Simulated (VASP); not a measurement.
OSZICAR of a VASP run for the elastic constants of SiGe (space group P6_3mc) by finite differences (IBRION = 6), in which each numbered step is a separate displaced or strained structure, not a step of a relaxation:

**OSZICAR**
```
...
DAV:   4    -0.212121505295E+02   -0.61718E-03   -0.12805E-02  1664   0.116E+00    0.916E-02
DAV:   5    -0.212120977748E+02    0.52755E-04   -0.55579E-04  2190   0.413E-01    0.258E-02
DAV:   6    -0.212120934030E+02    0.43718E-05   -0.69319E-05  1960   0.169E-01    0.903E-03
DAV:   7    -0.212120941386E+02   -0.73556E-06   -0.97354E-06  2060   0.499E-02    0.511E-03
DAV:   8    -0.212120938933E+02    0.24530E-06   -0.19635E-06  1930   0.364E-02    0.110E-03
DAV:   9    -0.212120939098E+02   -0.16528E-07   -0.32562E-07  1476   0.165E-02
  11 F= -.21212094E+02 E0= -.21212094E+02  d E =-.243544E-07
       N       E                     dE             d eps       ncg     rms          rms(c)
DAV:   1    -0.212629635654E+02   -0.50870E-01   -0.92229E-01  2018   0.878E+00    0.138E+00
DAV:   2    -0.212331026517E+02    0.29861E-01   -0.68945E-02  1826   0.323E+00    0.853E-01
DAV:   3    -0.212117182224E+02    0.21384E-01   -0.34784E-02  2296   0.174E+00    0.836E-02
DAV:   4    -0.212121197600E+02   -0.40154E-03   -0.62293E-03  1682   0.793E-01    0.563E-02
DAV:   5    -0.212120501592E+02    0.69601E-04   -0.38418E-04  2192   0.195E-01    0.135E-02
DAV:   6    -0.212120741216E+02   -0.23962E-04   -0.70317E-05  1780   0.750E-02    0.633E-03
DAV:   7    -0.212120928543E+02   -0.18733E-04   -0.57132E-06  1900   0.213E-02    0.281E-03
DAV:   8    -0.212120944463E+02   -0.15920E-05   -0.13398E-06  1724   0.154E-02    0.539E-04
DAV:   9    -0.212120971171E+02   -0.26708E-05   -0.20358E-07  1498   0.444E-03    0.492E-04
DAV:  10    -0.212120975757E+02   -0.45860E-06   -0.16490E-08  1066   0.131E-03    0.182E-04
DAV:  11    -0.212120977639E+02   -0.18815E-06   -0.49200E-09   988   0.816E-04    0.592E-05
DAV:  12    -0.212120978057E+02   -0.41769E-07   -0.14105E-09   880   0.424E-04
  12 F= -.21212098E+02 E0= -.21212098E+02  d E =-.232802E-07
       N       E                     dE             d eps       ncg     rms          rms(c)
DAV:   1    -0.213135868170E+02   -0.10149E+00   -0.13339E+00  2078   0.112E+01    0.202E+00
DAV:   2    -0.212486114422E+02    0.64975E-01   -0.12685E-01  1828   0.439E+00    0.124E+00
DAV:   3    -0.212114842953E+02    0.37127E-01   -0.75477E-02  2096   0.234E+00    0.144E-01
DAV:   4    -0.212121507551E+02   -0.66646E-03   -0.13373E-02  1684   0.121E+00    0.911E-02
DAV:   5    -0.212121026184E+02    0.48137E-04   -0.56602E-04  2156   0.302E-01    0.248E-02
DAV:   6    -0.212120977491E+02    0.48693E-05   -0.57712E-05  1878   0.985E-02    0.857E-03
DAV:   7    -0.212120984848E+02   -0.73568E-06   -0.73660E-06  1982   0.283E-02    0.517E-03
DAV:   8    -0.212120980444E+02    0.44044E-06   -0.14350E-06  1894   0.255E-02    0.106E-03
DAV:   9    -0.212120980744E+02   -0.30056E-07   -0.31441E-07  1512   0.460E-03
  13 F= -.21212098E+02 E0= -.21212098E+02  d E =-.232933E-07
       N       E                     dE             d eps       ncg     rms          rms(c)
DAV:   1    -0.212393802560E+02   -0.27282E-01   -0.45850E-01  3610   0.819E+00    0.101E+00
DAV:   2    -0.212227760891E+02    0.16604E-01   -0.30819E-02  3176   0.209E+00    0.617E-01
DAV:   3    -0.212138845729E+02    0.88915E-02   -0.17609E-02  3816   0.141E+00    0.666E-02
DAV:   4    -0.212141027820E+02   -0.21821E-03   -0.35489E-03  2746   0.618E-01    0.473E-02
DAV:   5    -0.212140953747E+02    0.74072E-05   -0.11729E-04  3562   0.127E-01    0.179E-02
DAV:   6    -0.212140953693E+02    0.54360E-08   -0.10111E-05  3138   0.324E-02    0.411E-03
DAV:   7    -0.212140953146E+02    0.54717E-07   -0.96758E-07  3042   0.201E-02
  14 F= -.21214095E+02 E0= -.21214095E+02  d E =-.120723E-06
       N       E                     dE             d eps       ncg     rms          rms(c)
DAV:   1    -0.212135911502E+02    0.50422E-03   -0.10749E-01  2866   0.133E+00    0.121E-01
DAV:   2    -0.212141317094E+02   -0.54056E-03   -0.59244E-03  3258   0.584E-01    0.729E-02
DAV:   3    -0.212140954291E+02    0.36280E-04   -0.15123E-04  3546   0.170E-01    0.222E-02
DAV:   4    -0.212140969702E+02   -0.15410E-05   -0.32327E-05  3664   0.684E-02    0.424E-03
DAV:   5    -0.212140966195E+02    0.35068E-06   -0.47665E-06  3172   0.425E-02    0.151E-03
DAV:   6    -0.212140966911E+02   -0.71645E-07   -0.63077E-07  3006   0.192E-02
  15 F= -.21214097E+02 E0= -.21214097E+02  d E =-.120416E-06
       N       E                     dE             d eps       ncg     rms          rms(c)
DAV:   1    -0.212134917174E+02    0.60490E-03   -0.97772E-02  1032   0.198E+00    0.919E-02
DAV:   2    -0.212140888921E+02   -0.59717E-03   -0.66461E-03  1074   0.791E-01    0.531E-02
DAV:   3    -0.212140876826E+02    0.12095E-05   -0.24515E-04   976   0.209E-01    0.273E-02
DAV:   4    -0.212140894021E+02   -0.17195E-05   -0.31573E-05  1084   0.626E-02    0.917E-03
DAV:   5    -0.212140887617E+02    0.64041E-06   -0.56813E-06   958   0.510E-02    0.345E-03
DAV:   6    -0.212140857567E+02    0.30050E-05   -0.12633E-06   916   0.117E-02    0.178E-03
DAV:   7    -0.212140830255E+02    0.27312E-05   -0.92328E-08   548   0.781E-03    0.378E-04
DAV:   8    -0.212140831471E+02   -0.12163E-06   -0.21309E-08   512   0.298E-03    0.168E-04
DAV:   9    -0.212140827742E+02    0.37287E-06   -0.77132E-09   488   0.126E-03    0.580E-05
DAV:  10    -0.212140825278E+02    0.24643E-06   -0.23346E-09   446   0.129E-03    0.406E-05
DAV:  11    -0.212140824813E+02    0.46463E-07   -0.11040E-09   446   0.578E-04
  16 F= -.21214082E+02 E0= -.21214082E+02  d E =-.896908E-08
       N       E                     dE             d eps       ncg     rms          rms(c)
DAV:   1    -0.212128407473E+02    0.12418E-02   -0.17513E-01   884   0.223E+00    0.139E-01
DAV:   2    -0.212138191362E+02   -0.97839E-03   -0.12803E-02  1018   0.966E-01    0.816E-02
DAV:   3    -0.212137687489E+02    0.50387E-04   -0.54480E-04   960   0.293E-01    0.438E-02
DAV:   4    -0.212137541772E+02    0.14572E-04   -0.76744E-05  1080   0.135E-01    0.164E-02
DAV:   5    -0.212137534038E+02    0.77339E-06   -0.16126E-05  1144   0.688E-02    0.534E-03
DAV:   6    -0.212137535905E+02   -0.18673E-06   -0.35146E-06   964   0.265E-02    0.388E-03
DAV:   7    -0.212137535915E+02   -0.92678E-09   -0.32979E-07   756   0.104E-02
  17 F= -.21213754E+02 E0= -.21213754E+02  d E =-.408636E-07
       N       E                     dE             d eps       ncg     rms          rms(c)
DAV:   1    -0.212126809362E+02    0.10727E-02   -0.10595E+00  3094   0.736E+00    0.113E-01
DAV:   2    -0.212141345616E+02   -0.14536E-02   -0.15961E-02  3188   0.108E+00    0.548E-02
DAV:   3    -0.212141272905E+02    0.72712E-05   -0.38062E-04  3540   0.315E-01    0.274E-02
DAV:   4    -0.212141203560E+02    0.69344E-05   -0.34891E-05  3728   0.136E-01    0.715E-03
DAV:   5    -0.212141210530E+02   -0.69700E-06   -0.92081E-06  3166   0.522E-02    0.420E-03
DAV:   6    -0.212141210139E+02    0.39138E-07   -0.29450E-07  2560   0.217E-02
  18 F= -.21214121E+02 E0= -.21214121E+02  d E =-.103800E-06
       N       E                     dE             d eps       ncg     rms          rms(c)
DAV:   1    -0.212117128867E+02    0.24082E-02   -0.21420E+00  3046   0.109E+01    0.148E-01
DAV:   2    -0.212141881780E+02   -0.24753E-02   -0.26819E-02  3524   0.145E+00    0.751E-02
DAV:   3    -0.212141278203E+02    0.60358E-04   -0.42421E-04  3746   0.508E-01    0.254E-02
DAV:   4    -0.212141220807E+02    0.57396E-05   -0.53359E-05  3426   0.159E-01    0.520E-03
DAV:   5    -0.212141222396E+02   -0.15884E-06   -0.60137E-06  4200   0.723E-02    0.283E-03
DAV:   6    -0.212141224421E+02   -0.20254E-06   -0.21795E-06  2866   0.143E-02    0.990E-04
DAV:   7    -0.212141224475E+02   -0.54124E-08   -0.27599E-08  1946   0.682E-03
  19 F= -.21214122E+02 E0= -.21214122E+02  d E =-.103680E-06
       N       E                     dE             d eps       ncg     rms          rms(c)
DAV:   1    -0.212111937053E+02    0.29287E-02   -0.20217E+00   886   0.113E+01    0.116E-01
DAV:   2    -0.212136833257E+02   -0.24896E-02   -0.25658E-02   944   0.143E+00    0.531E-02
DAV:   3    -0.212137733143E+02   -0.89989E-04   -0.77600E-04  1108   0.331E-01    0.263E-02
DAV:   4    -0.212138131354E+02   -0.39821E-04   -0.68040E-05  1056   0.149E-01    0.872E-03
DAV:   5    -0.212138253027E+02   -0.12167E-04   -0.15112E-05   912   0.667E-02    0.482E-03
DAV:   6    -0.212138251907E+02    0.11203E-06   -0.10838E-06  1014   0.121E-02    0.185E-03
DAV:   7    -0.212138244677E+02    0.72296E-06   -0.22727E-07   690   0.523E-03    0.241E-04
DAV:   8    -0.212138241692E+02    0.29852E-06   -0.15674E-08   542   0.229E-03    0.125E-04
DAV:   9    -0.212138238078E+02    0.36142E-06   -0.49266E-09   476   0.154E-03    0.512E-05
DAV:  10    -0.212138235737E+02    0.23405E-06   -0.17245E-09   440   0.831E-04    0.262E-05
DAV:  11    -0.212138234586E+02    0.11517E-06   -0.10013E-09   428   0.539E-04    0.174E-05
DAV:  12    -0.212138234301E+02    0.28503E-07   -0.39966E-10   428   0.488E-04
  20 F= -.21213823E+02 E0= -.21213823E+02  d E =-.404171E-07
       N       E                     dE             d eps       ncg     rms          rms(c)
DAV:   1    -0.212097454480E+02    0.40780E-02   -0.36111E+00   856   0.141E+01    0.186E-01
DAV:   2    -0.212141526709E+02   -0.44072E-02   -0.48630E-02  1086   0.224E+00    0.755E-02
DAV:   3    -0.212141612650E+02   -0.85941E-05   -0.13871E-03   950   0.395E-01    0.370E-02
DAV:   4    -0.212141442610E+02    0.17004E-04   -0.10899E-04  1038   0.986E-02    0.131E-02
DAV:   5    -0.212141446304E+02   -0.36946E-06   -0.19244E-05   896   0.432E-02    0.716E-03
DAV:   6    -0.212141445894E+02    0.41028E-07   -0.82431E-07   784   0.110E-02
  21 F= -.21214145E+02 E0= -.21214145E+02  d E =-.886150E-08
```

Which electronic solver shows in the log?

It is blocked Davidson (ALGO = Normal, or the opening steps of other solvers). The INCAR had ALGO = Normal.

Can the final energy be trusted as converged?

Yes, as the energy of the last strained cell, but it isn't the energy of the relaxed crystal. The calculation finished and met its electronic thresholds. It stopped with EDIFF = 1E-7, NELM = 100 (PBEsol GGA, plane waves, VASP's PBE PAW potentials (set 64)).

The structure comes from a computed database's SiGe entry (P6_3mc); how it stands against other phases isn't given here. It was relaxed first.
